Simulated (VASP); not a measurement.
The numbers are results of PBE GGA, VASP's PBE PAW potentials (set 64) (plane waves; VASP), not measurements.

VASP ran on this input.

POSCAR:
```
Ba
1
   -2.5150200000     2.5150200000     2.5150200000
    2.5150200000    -2.5150200000     2.5150200000
    2.5150200000     2.5150200000    -2.5150200000
Ba
1
Direct
  0.0000000000   0.0000000000   0.0000000000
```

**KPOINTS**
```
Automatic mesh
0
Gamma
12 12 12
0 0 0
```

**INCAR**
```
ISIF  =  2
ENCUT  =  300
ALGO  =  Normal
PREC  =  Accurate
LREAL  =  .FALSE.   ! projection in real space or not
SYSTEM  =  Ba
LWAVE  =  .FALSE.
GGA  =  PE
LCHARG  =  .FALSE.
ISMEAR  =  0
EDIFF  =  1E-6   ! SCF stop (eV)
LASPH  =  .TRUE.   ! aspherical one-centre terms
LMAXMIX  =  4   ! l cut-off of mixed one-centre charges
NELM  =  100   ! most electronic steps
SIGMA  =  0.1   ! width (eV)
```

POTCAR, in this order: Ba_sv (PBE.64 set). Program: vasp_std.

Output of the run:

### OUTCAR
```
 ion  position               nearest neighbor table
   1  0.000  0.000  0.000-
  LATTYP: Found a body centered cubic cell.
 ALAT       =     5.0300400000
 Subroutine PRICEL returns:
 Original cell was already a primitive cell.
 Subroutine GETGRP returns: Found 48 space group operations
The static configuration has the point symmetry O_h .
The dynamic configuration has the point symmetry O_h .
 Subroutine INISYM returns: Found 48 space group operations
 Subroutine IBZKPT returns following result:
 Found     72 irreducible k-points:

 Following reciprocal coordinates:
            Coordinates               Weight
  0.000000  0.000000  0.000000      1.000000
  0.083333  0.000000  0.000000     12.000000
  0.166667  0.000000  0.000000     12.000000
  0.250000  0.000000  0.000000     12.000000
  0.333333  0.000000  0.000000     12.000000
  0.416667  0.000000  0.000000     12.000000
  0.500000  0.000000  0.000000      6.000000
  0.083333  0.083333  0.000000     24.000000
  0.166667  0.083333  0.000000     48.000000
  0.250000  0.083333  0.000000     48.000000
...
```

### OSZICAR
```
       N       E                     dE             d eps       ncg     rms          rms(c)
DAV:   1     0.410603654761E+02    0.41060E+02   -0.32945E+03  1320   0.588E+02
DAV:   2    -0.327508761572E+00   -0.41388E+02   -0.40881E+02  1478   0.130E+02
DAV:   3    -0.188732064449E+01   -0.15598E+01   -0.15356E+01  1814   0.271E+01
DAV:   4    -0.191015253807E+01   -0.22832E-01   -0.22815E-01  1996   0.290E+00
DAV:   5    -0.191035396347E+01   -0.20143E-03   -0.20140E-03  1901   0.158E-01    0.163E+00
DAV:   6    -0.191031642639E+01    0.37537E-04   -0.24276E-03  1724   0.557E-01    0.972E-01
DAV:   7    -0.191092318436E+01   -0.60676E-03   -0.55327E-03  1467   0.837E-01    0.390E-02
DAV:   8    -0.191108672355E+01   -0.16354E-03   -0.32746E-04  2086   0.119E-01    0.263E-02
DAV:   9    -0.191109643775E+01   -0.97142E-05   -0.68320E-06  1752   0.249E-02    0.841E-03
DAV:  10    -0.191109813276E+01   -0.16950E-05   -0.53009E-06  1729   0.165E-02    0.131E-03
DAV:  11    -0.191109771425E+01    0.41851E-06   -0.26352E-07   896   0.496E-03
   1 F= -.19110977E+01 E0= -.19079749E+01  d E =-.624559E-02
```

**OUTCAR**
```
------------------------ aborting loop because EDIFF is reached ----------------------------------------
  FORCE on cell =-STRESS in cart. coord.  units (eV):
  Direction    XX          YY          ZZ          XY          YZ          ZX
  --------------------------------------------------------------------------------------
  Total       -0.0046793     -0.0046793     -0.0046793     -0.0000000      0.0000000     -0.0000000
  in kB       -0.1178168     -0.1178168     -0.1178168     -0.0000000      0.0000000     -0.0000000
  external PRESSURE =      -0.1178168 kB  Pullay stress =       0.0000000 kB
  volume of cell :       63.63
      direct lattice vectors                 reciprocal lattice vectors
    -2.515020000  2.515020000  2.515020000     0.000000000  0.198805576  0.198805576
     2.515020000 -2.515020000  2.515020000     0.198805576  0.000000000  0.198805576
     2.515020000  2.515020000 -2.515020000     0.198805576  0.198805576  0.000000000
 POSITION                                       TOTAL-FORCE (eV/Angst)
 -----------------------------------------------------------------------------------
      0.00000      0.00000      0.00000         0.000000     -0.000000     -0.000000
 -----------------------------------------------------------------------------------
    total drift:                                0.000000      0.000000      0.000000
  FREE ENERGIE OF THE ION-ELECTRON SYSTEM (eV)
  ---------------------------------------------------
  free  energy   TOTEN  =        -1.9110977142 eV

  energy  without entropy=       -1.9048521237  energy(sigma->0) =       -1.90797492
```
(Selected blocks of OUTCAR.)

At this cut-off the stress carries a Pulay error, which pulls relaxed volumes low.

The structure is a typed Ba crystal (Im-3m). The cell was not relaxed at this level.
